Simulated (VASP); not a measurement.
Computed with PBEsol GGA, VASP's PBE PAW potentials (set 64) (plane waves; VASP).

The input files of a VASP run:

File KPOINTS:
```
Automatic mesh
0
Gamma
8 8 8
0 0 0
```

INCAR:
```
SYSTEM = PbTe
PREC = Accurate
ENCUT = 500
EDIFF = 1E-6
NELM = 100
ALGO = Normal
LREAL = .FALSE.
LASPH = .TRUE.
ISMEAR = 0
SIGMA = 0.05
GGA = PS
LMAXMIX = 4
LWAVE = .FALSE.
LCHARG = .FALSE.
IBRION = 2
ISIF = 3
NSW = 40
EDIFFG = -0.02
PSTRESS = 100
```

**POSCAR**
```
PbTe
1
    0.0000000000     3.0578681936     3.0578681936
    3.0578681936     0.0000000000     3.0578681936
    3.0578681936     3.0578681936     0.0000000000
Te Pb
1 1
Direct
  0.5000000000   0.5000000000   0.5000000000
  0.0000000000   0.0000000000   0.0000000000
```

POTCAR, in this order: Te Pb_d (PBE.64 set). Program: vasp_std.

Unless said otherwise, spin-orbit coupling is left out, though it shifts the bands of the heavy elements here.

### Question
Predict the energy per atom (σ→0) and band gap (on the k-mesh).

### Answer

| Item | Value |
|---|---|
| energy per atom (σ→0) | -3.997 eV/atom |
| band gap (on the k-mesh) | 0.23 eV |

**OSZICAR**
```
...
DAV:   6    -0.800185670526E+01    0.69765E-01   -0.14091E-01  1148   0.401E+00    0.327E+00
DAV:   7    -0.799570712680E+01    0.61496E-02   -0.65281E-02  1064   0.193E+00    0.786E-01
DAV:   8    -0.799490755110E+01    0.79958E-03   -0.91163E-03  1000   0.114E+00    0.204E-01
DAV:   9    -0.799497126271E+01   -0.63712E-04   -0.50435E-04  1042   0.276E-01    0.253E-02
DAV:  10    -0.799496810181E+01    0.31609E-05   -0.36349E-05  1048   0.710E-02    0.133E-02
DAV:  11    -0.799496915263E+01   -0.10508E-05   -0.13858E-05  1068   0.459E-02    0.133E-02
DAV:  12    -0.799496893089E+01    0.22173E-06   -0.90620E-07   538   0.111E-02
   1 F= -.44257294E+01 E0= -.44257282E+01  d E =-.442573E+01
```

The compound is PbTe in the rock salt structure. It was relaxed first under an external pressure of 10 GPa. F and E0 in the last line of OSZICAR include the pressure–volume term; the energy per atom in the table doesn't.
